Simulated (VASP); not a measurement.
Output of a VASP run:

OSZICAR:
```
       N       E                     dE             d eps       ncg     rms          rms(c)
DAV:   1     0.847493529102E+02    0.84749E+02   -0.94747E+03  1416   0.145E+03
DAV:   2    -0.102330705416E+02   -0.94982E+02   -0.87065E+02  1868   0.267E+02
DAV:   3    -0.141451769656E+02   -0.39121E+01   -0.38852E+01  1880   0.527E+01
DAV:   4    -0.142490910594E+02   -0.10391E+00   -0.10388E+00  1960   0.770E+00
DAV:   5    -0.142508359457E+02   -0.17449E-02   -0.17449E-02  1876   0.799E-01    0.164E+01
DAV:   6    -0.121691030877E+02    0.20817E+01   -0.10571E+01  1632   0.243E+01    0.196E+01
DAV:   7    -0.120552157763E+02    0.11389E+00   -0.60761E-01  1776   0.695E+00    0.112E+01
DAV:   8    -0.120469635593E+02    0.82522E-02   -0.13774E-01  1516   0.416E+00    0.806E-01
DAV:   9    -0.120476233859E+02   -0.65983E-03   -0.13107E-02  2004   0.968E-01    0.218E-01
DAV:  10    -0.120483168301E+02   -0.69344E-03   -0.11106E-03  1520   0.340E-01    0.539E-02
DAV:  11    -0.120484355176E+02   -0.11869E-03   -0.18184E-04  1720   0.119E-01    0.441E-02
DAV:  12    -0.120484520616E+02   -0.16544E-04   -0.24410E-05  1576   0.490E-02    0.267E-02
DAV:  13    -0.120484507216E+02    0.13400E-05   -0.30539E-06  1792   0.211E-02    0.266E-03
DAV:  14    -0.120484505878E+02    0.13387E-06   -0.37850E-07  1728   0.588E-03    0.149E-03
DAV:  15    -0.120484505589E+02    0.28901E-07   -0.33637E-08  1056   0.176E-03
   1 F= -.12048451E+02 E0= -.12048451E+02  d E =-.120485E+02
```

### OUTCAR
```
------------------------ aborting loop because EDIFF is reached ----------------------------------------
  FORCE on cell =-STRESS in cart. coord.  units (eV):
  Direction    XX          YY          ZZ          XY          YZ          ZX
  --------------------------------------------------------------------------------------
  Total        0.1941573      0.1941573      0.7820993      0.0000000      0.0000000      0.0000000
  in kB        9.0050968      9.0050968     36.2740979      0.0000000      0.0000000      0.0000000
  external PRESSURE =      18.0947639 kB  Pullay stress =       0.0000000 kB
  volume of cell :       34.54
      direct lattice vectors                 reciprocal lattice vectors
     0.000000000  2.602395300  2.550347394    -0.192130688  0.192130688  0.196051723
     2.602395300  0.000000000  2.550347394     0.192130688 -0.192130688  0.196051723
     2.602395300  2.602395300  0.000000000     0.192130688  0.192130688 -0.196051723
  FREE ENERGIE OF THE ION-ELECTRON SYSTEM (eV)
  ---------------------------------------------------
  free  energy   TOTEN  =       -12.0484505589 eV

  energy  without entropy=      -12.0484505589  energy(sigma->0) =      -12.04845056

 reached required accuracy - stopping structural energy minimisation
```
(Selected blocks of OUTCAR.)

POSCAR:
```
SrO
1
    0.0000000000     2.6023952996     2.5503473936
    2.6023952996     0.0000000000     2.5503473936
    2.6023952996     2.6023952996     0.0000000000
Sr O
1 1
Direct
  0.0000000000   0.0000000000   0.0000000000
  0.5000000000   0.5000000000   0.5000000000
```

Question: Reconstruct the remaining input files.

Answer: Several could match; the one computed here: the input of the run itself, PBE GGA, plane waves, VASP's PBE PAW potentials (set 64).

### KPOINTS
```
Automatic mesh
0
G
 8 8 8
```

INCAR:
```
! general
SYSTEM =SrO
PREC   =Accurate
ENCUT  =600   ! plane-wave cut-off (eV)
LREAL  =.FALSE.   ! projection in real space or not
LASPH  =.TRUE.   ! aspherical one-centre terms

! electronic loop
EDIFF  =1E-7   ! SCF stop (eV)
NELM   =100   ! most electronic steps
ALGO   =Normal   ! blocked Davidson
LMAXMIX=4   ! l cut-off of mixed one-centre charges

! smearing
ISMEAR =0
SIGMA  =0.05

! functional
GGA    =PE

! ions
IBRION =2   ! conjugate gradients
NSW    =30   ! most ionic steps
ISIF   =2   ! forces and stress, cell fixed
EDIFFG =-0.01

! output
LWAVE  =.FALSE.
LCHARG =.FALSE.
```

POTCAR, in this order: Sr_sv O (PBE.64 set). Program: vasp_std.

The compound is SrO in the rock salt structure. This cell was strained or had an atom moved on purpose.
